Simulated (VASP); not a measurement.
Method: PBE GGA, VASP's PBE PAW potentials (set 64) (plane waves; VASP).

Input for VASP

INCAR:
```
EDIFF  =  1E-7   ! SCF stop (eV)
ALGO  =  Normal
LASPH  =  .True.   ! aspherical one-centre terms
ISIF  =  2   ! forces and stress, cell fixed
ISMEAR  =  1   ! Methfessel-Paxton
GGA  =  PE   ! PBE
NSW  =  30
EDIFFG  =  -0.01   ! ionic stop
SIGMA  =  0.1
ENCUT  =  600   ! plane-wave cut-off (eV)
SYSTEM  =  TaC
NELM  =  100
LWAVE  =  .False.
LREAL  =  .False.
PREC  =  Accurate
LCHARG  =  .False.
IBRION  =  2   ! conjugate gradients
LMAXMIX  =  6   ! l cut-off of mixed one-centre charges
```

POSCAR:
```
TaC
1
    0.0000000000     2.2840738491     2.2840738491
    2.2392880874     0.0447857617     2.2392880874
    2.2392880874     2.2392880874     0.0447857617
Ta C
1 1
Direct
  0.0000000000   0.0000000000   0.0000000000
  0.5000000000   0.5000000000   0.5000000000
```

**KPOINTS**
```
kpoints
0
gamma
 14 14 14
```

POTCAR, in this order: Ta_pv C (PBE.64 set). Program: vasp_std.

Output of the run:

OSZICAR:
```
       N       E                     dE             d eps       ncg     rms          rms(c)
DAV:   1     0.864358276227E+02    0.86436E+02   -0.90191E+03  9416   0.149E+03
DAV:   2    -0.219051178172E+02   -0.10834E+03   -0.10405E+03 10705   0.340E+02
DAV:   3    -0.256081230933E+02   -0.37030E+01   -0.36050E+01 12113   0.547E+01
DAV:   4    -0.256658452876E+02   -0.57722E-01   -0.57093E-01 11216   0.618E+00
DAV:   5    -0.256668399011E+02   -0.99461E-03   -0.99150E-03 12005   0.636E-01    0.244E+01
DAV:   6    -0.222666884114E+02    0.34002E+01   -0.16492E+01 10303   0.320E+01    0.932E+00
DAV:   7    -0.222066620109E+02    0.60026E-01   -0.35108E-01 10600   0.531E+00    0.574E+00
DAV:   8    -0.221823412614E+02    0.24321E-01   -0.73177E-02 10287   0.263E+00    0.414E-01
DAV:   9    -0.221809662587E+02    0.13750E-02   -0.11650E-02 10813   0.709E-01    0.200E-01
DAV:  10    -0.221807303040E+02    0.23595E-03   -0.17402E-03 10562   0.388E-01    0.301E-02
DAV:  11    -0.221807171893E+02    0.13115E-04   -0.63169E-05 11013   0.868E-02    0.176E-02
DAV:  12    -0.221807150955E+02    0.20938E-05   -0.79132E-06 11214   0.293E-02    0.777E-03
DAV:  13    -0.221807148064E+02    0.28914E-06   -0.32831E-07 10179   0.718E-03    0.714E-04
DAV:  14    -0.221807147928E+02    0.13620E-07   -0.14206E-08  5248   0.121E-03
   1 F= -.22180715E+02 E0= -.22180731E+02  d E =-.221807E+02
```

**OUTCAR**
```
------------------------ aborting loop because EDIFF is reached ----------------------------------------
  FORCE on cell =-STRESS in cart. coord.  units (eV):
  Direction    XX          YY          ZZ          XY          YZ          ZX
  --------------------------------------------------------------------------------------
  Total       -0.0759260      0.0609269      0.0609269      0.0000000     -0.9177174      0.0000000
  in kB       -5.4189459      4.3484404      4.3484404      0.0000000    -65.4988084      0.0000000
  external PRESSURE =       1.0926450 kB  Pullay stress =       0.0000000 kB
  volume of cell :       22.45
      direct lattice vectors                 reciprocal lattice vectors
     0.000000000  2.284073849  2.284073849    -0.223285250  0.218907108  0.218907108
     2.239288087  0.044785762  2.239288087     0.223285250 -0.227842092  0.227842092
     2.239288087  2.239288087  0.044785762     0.223285250  0.227842092 -0.227842092
  FREE ENERGIE OF THE ION-ELECTRON SYSTEM (eV)
  ---------------------------------------------------
  free  energy   TOTEN  =       -22.1807147928 eV

  energy  without entropy=      -22.1807648279  energy(sigma->0) =      -22.18073147

 reached required accuracy - stopping structural energy minimisation
```
(Selected blocks of OUTCAR.)

The compound is TaC in the rock salt structure. This cell was strained or had an atom moved on purpose. The electron count is odd and the run is not spin-polarised, which forces a metal.
